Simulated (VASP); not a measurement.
**Pt2Rh: single point with PBE**

Crystal: Pt2Rh.

```
CELL_PARAMETERS angstrom
5.20099 0.00000 0.00000
0.00000 5.20099 0.00000
0.00000 0.00000 3.64650
ATOMIC_POSITIONS crystal
Rh 0.00000 0.00000 0.00000
Rh 0.50000 0.50000 0.50000
Pt 0.30770 0.30770 0.00000
Pt 0.19230 0.80770 0.50000
Pt 0.69230 0.69230 0.00000
Pt 0.80770 0.19230 0.50000
```

The cell was built by a generator and needn't be a form met in nature.

```json
{"Program": "VASP 6.6.1", "Task": "single point", "Functional": "PBE", "Potentials or basis": "VASP PAW PBE potentials, release 64 (Rh_pv, Pt)", "Cutoff": "520 eV", "k mesh": "4 × 4 × 5", "Occupations": "fermi-dirac, width 0.001 eV", "Spin": "no spin polarisation", "Dipole correction": "no", "Further INCAR settings": "ALGO = Normal; EDIFF = 1e-06; NBANDS = 44"}
```

| Quantity | Value |
| --- | --- |
| Pressure | 61.6 GPa |
| Largest force | 0.853 eV/Å |
| Band gap on the k mesh | none (metal or under the smearing width) |

Forces in eV/Å, atoms in the order of the input:
```
Rh   0.000  0.000  0.000
Rh   0.000  0.000  0.000
Pt  -0.603 -0.603  0.000
Pt   0.603 -0.603  0.000
Pt   0.603  0.603  0.000
Pt  -0.603  0.603  0.000
```

Stress tensor (GPa, compression positive):
```
55.02  0.00  0.00
 0.00 55.02  0.00
 0.00  0.00 74.79
```

Levels at points of the mesh, in eV from the Fermi level:
```tsv
k point	band 32	band 33	band 34	band 35	band 36	band 37	band 38	band 39
(0.00, 0.00, 0.00)	-0.85	-0.50	0.19	1.11	1.18	1.18	1.57	1.57
(0.50, 0.00, 0.00)	-0.41	-0.40	-0.40	0.00	0.00	0.47	0.47	2.54
(0.50, 0.50, 0.00)	-1.20	-0.72	-0.72	-0.17	-0.17	1.38	1.38	1.48
```

Run time: 30 s on 1 thread of Intel(R) Xeon(R) 6975P-C (Granite Rapids) (shared host), peak memory 0.23 GiB.

Caveat: the pressure on the cell as given is tens of GPa. The run has no spin-orbit coupling, so splittings on Pt are missing.
